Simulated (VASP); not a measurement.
These are PBE GGA, VASP's PBE PAW potentials (set 64) (plane waves; VASP) values and carry that method's errors.

VASP ran on this input.

**POSCAR**
```
TiS2
3.410
  0.5000000000  -0.8660255132   0.0000000000
  0.5000000000   0.8660255132   0.0000000000
  0.0000000000   0.0000000000   1.6715542522
Ti S
1 2
direct
  0.0000000000   0.0000000000   0.0000000000
  0.3333330000   0.6666670000   0.2500000000
  0.6666670000   0.3333330000   0.7500000000
```

INCAR:
```
SYSTEM  =  TiS2
PREC  =  Accurate; ENCUT  =  400; LREAL  =  F
LASPH  =  T; ADDGRID  =  T
EDIFF  =  1E-6; NELM  =  100; ALGO  =  Normal
LMAXMIX  =  4
ISMEAR  =  1; SIGMA  =  0.1
GGA  =  PE
ISIF  =  2
LWAVE  =  F; LCHARG  =  F
```

### KPOINTS
```
K-points
0
gamma
 9 9 5
```

POTCAR, in this order: Ti_sv S (PBE.64 set). Program: vasp_std.

The resulting files:

OSZICAR:
```
       N       E                     dE             d eps       ncg     rms          rms(c)
DAV:   1     0.182188151153E+03    0.18219E+03   -0.10344E+04  1600   0.126E+03
DAV:   2    -0.535689930544E+01   -0.18755E+03   -0.18596E+03  1816   0.344E+02
DAV:   3    -0.233000380811E+02   -0.17943E+02   -0.17118E+02  2488   0.993E+01
DAV:   4    -0.237398077472E+02   -0.43977E+00   -0.43965E+00  2112   0.158E+01
DAV:   5    -0.237591215325E+02   -0.19314E-01   -0.19313E-01  2560   0.281E+00    0.147E+01
DAV:   6    -0.210639166646E+02    0.26952E+01   -0.42836E+01  2224   0.524E+01    0.116E+01
DAV:   7    -0.202247845929E+02    0.83913E+00   -0.22522E+01  2288   0.336E+01    0.588E+00
DAV:   8    -0.200057695756E+02    0.21902E+00   -0.45012E+00  2056   0.166E+01    0.317E+00
DAV:   9    -0.199202358436E+02    0.85534E-01   -0.66226E-01  2096   0.641E+00    0.564E-01
DAV:  10    -0.199213241491E+02   -0.10883E-02   -0.15287E-02  1784   0.109E+00    0.371E-01
DAV:  11    -0.199242028084E+02   -0.28787E-02   -0.17899E-02  2528   0.880E-01    0.394E-01
DAV:  12    -0.199215155644E+02    0.26872E-02   -0.19993E-02  2376   0.964E-01    0.664E-02
DAV:  13    -0.199216041182E+02   -0.88554E-04   -0.88252E-04  2032   0.223E-01    0.591E-02
DAV:  14    -0.199215518242E+02    0.52294E-04   -0.23815E-04  2168   0.116E-01    0.121E-02
DAV:  15    -0.199215509726E+02    0.85164E-06   -0.16423E-05  2072   0.249E-02    0.709E-03
DAV:  16    -0.199215508861E+02    0.86494E-07   -0.17107E-06  1312   0.839E-03
   1 F= -.19921551E+02 E0= -.19921545E+02  d E =-.165946E-04
```

File OUTCAR:
```
------------------------ aborting loop because EDIFF is reached ----------------------------------------
  FORCE on cell =-STRESS in cart. coord.  units (eV):
  Direction    XX          YY          ZZ          XY          YZ          ZX
  --------------------------------------------------------------------------------------
  Total       -0.0304839     -0.0304840      0.3287588      0.0000000     -0.0000000      0.0000000
  in kB       -0.8508784     -0.8508786      9.1764282      0.0000000     -0.0000000      0.0000000
  external PRESSURE =       2.4915571 kB  Pullay stress =       0.0000000 kB
  volume of cell :       57.40
      direct lattice vectors                 reciprocal lattice vectors
     1.705000000 -2.953147000  0.000000000     0.293255132 -0.169310908  0.000000000
     1.705000000  2.953147000  0.000000000     0.293255132  0.169310908  0.000000000
     0.000000000  0.000000000  5.700000000     0.000000000  0.000000000  0.175438596
  FREE ENERGIE OF THE ION-ELECTRON SYSTEM (eV)
  ---------------------------------------------------
  free  energy   TOTEN  =       -19.9215508861 eV

  energy  without entropy=      -19.9215342915  energy(sigma->0) =      -19.92154535
```
(Selected blocks of OUTCAR.)

The compound is TiS2 in the 1T layered structure. The cell was not relaxed at this level. The run is one of a series of settings (ADDGRID = .TRUE. against the base run), some of them coarse on purpose.
